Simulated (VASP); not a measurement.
Write the native input for VASP 6.6.1 that does the following.

- Task: relaxation of the atoms
- Functional: PBE
- Potentials or basis: VASP PAW PBE potentials, release 64 (Si)
- Cutoff: 520 eV
- k mesh: 2 × 2 × 2
- Occupations: fermi-dirac, width 0.05 eV
- Spin: no spin polarisation
- Dipole correction: no
- Further INCAR settings: LREAL = Auto; ALGO = Normal; EDIFF = 1e-06; IBRION = 2; EDIFFG = -0.03; NSW = 80

The structure of Si (a cell with a defect) lies in POSCAR:

```
Si
1.0
    0.0000000000      5.4300000000      5.4300000000
    5.4300000000      0.0000000000      5.4300000000
    5.4300000000      5.4300000000      0.0000000000
Si
17
Direct
    0.0000000000      0.0000000000      0.0000000000
    0.1250000000      0.1250000000      0.1250000000
    0.0000000000      0.0000000000      0.5000000000
    0.1250000000      0.1250000000      0.6250000000
    0.0000000000      0.5000000000      0.0000000000
    0.1250000000      0.6250000000      0.1250000000
    0.0000000000      0.5000000000      0.5000000000
    0.1250000000      0.6250000000      0.6250000000
    0.5000000000      0.0000000000      0.0000000000
    0.6250000000      0.1250000000      0.1250000000
    0.5000000000      0.0000000000      0.5000000000
    0.6250000000      0.1250000000      0.6250000000
    0.5000000000      0.5000000000      0.0000000000
    0.6250000000      0.6250000000      0.1250000000
    0.5000000000      0.5000000000      0.5000000000
    0.6250000000      0.6250000000      0.6250000000
    0.8677151500      0.3757265400      0.3808696800
```

The input as run:

INCAR

```
PREC     = Accurate       # precision mode
ENCUT    = 520            # plane-wave cutoff, eV
EDIFF    = 1E-6           # SCF threshold, eV
ISMEAR   = -1             # smearing method
SIGMA    = 0.05           # smearing width, eV
LREAL    = Auto         
LASPH    = T              # aspherical terms in the spheres
NELM     = 80             # most SCF steps
ALGO     = Normal         # electronic algorithm
ISIF     = 2              # what is computed and relaxed
LWAVE    = F              # write WAVECAR
LCHARG   = F              # write CHGCAR
GGA      = PE             # functional
IBRION   = 2              # ionic algorithm
NSW      = 80             # ionic steps
EDIFFG   = -0.03          # ionic threshold
LUSENCCL = F
```

KPOINTS

```
Automatic mesh
0
Gamma
  2 2 2
```

Potentials or basis: VASP PAW PBE potentials, release 64 (Si).

Command:

```bash
$ cat potpaw_PBE.64/Si/POTCAR > POTCAR
$ mpirun -np 1 vasp_std > vasp.out
```

Results of the run:

- Energy gained by relaxing: 7.8 meV/atom
- Ionic steps: 7
- Pressure after relaxing: 5.3 GPa
- Largest force after relaxing: 0.024 eV/Å
- Band gap on the k mesh: zero (band 34 reaches 6.93 eV, above the bottom of band 35 at 6.67 eV)

Caveat: the k points lie up to 0.50 Å⁻¹ apart.

Run time: 3.8 min on 1 × NVIDIA H100 80GB with 1 thread of Intel(R) Xeon(R) Platinum 8481C CPU @ 2.70GHz (Sapphire Rapids), with other jobs on the host, peak memory 1.4 GiB.
